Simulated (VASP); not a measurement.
HgS (space group P3_221): computed properties

Calculation: LDA (Ceperley-Alder, Perdew-Zunger), VASP's LDA PAW potentials (set 64) (plane waves; VASP).

```json
{
 "space_group": "P3_221 (154)",
 "cell": "a = 4.041 Å, b = 4.041 Å, c = 9.314 Å, α = 90.00°, β = 90.00°, γ = 120.00°",
 "volume_per_atom": "21.96 Å³/atom",
 "band gap (over mesh and band path)": "0.93 eV",
 "smallest direct gap (over mesh and band path)": "0.99 eV",
 "band_edge_character_without_spin_orbit_coupling": "indirect, A-L at 0.11 to Γ",
 "band_gap_with_spin_orbit_coupling": "0.91 eV",
 "density": "8.80 g/cm³",
 "mean ε∞ (independent particles)": "11.62"
}
```

```
CELL_PARAMETERS angstrom
      4.04129     0.00000     0.00000
     -2.02065     3.49986     0.00000
      0.00000     0.00000     9.31400
ATOMIC_POSITIONS crystal
  Hg 0.31458 0.00000 0.66667
  Hg 0.00000 0.31458 0.33333
  Hg 0.68542 0.68542 0.00000
  S  0.47975 0.00000 0.16667
  S  0.00000 0.47975 0.83333
  S  0.52025 0.52025 0.50000
```

Unless said otherwise, spin-orbit coupling is left out, though it shifts the bands of the heavy elements here.

The structure comes from a computed database's HgS entry (P3_221), the cinnabar structure. It was relaxed first, which changed the volume by -20 %. Symmetry was kept, so distortions that lower it aren't found.
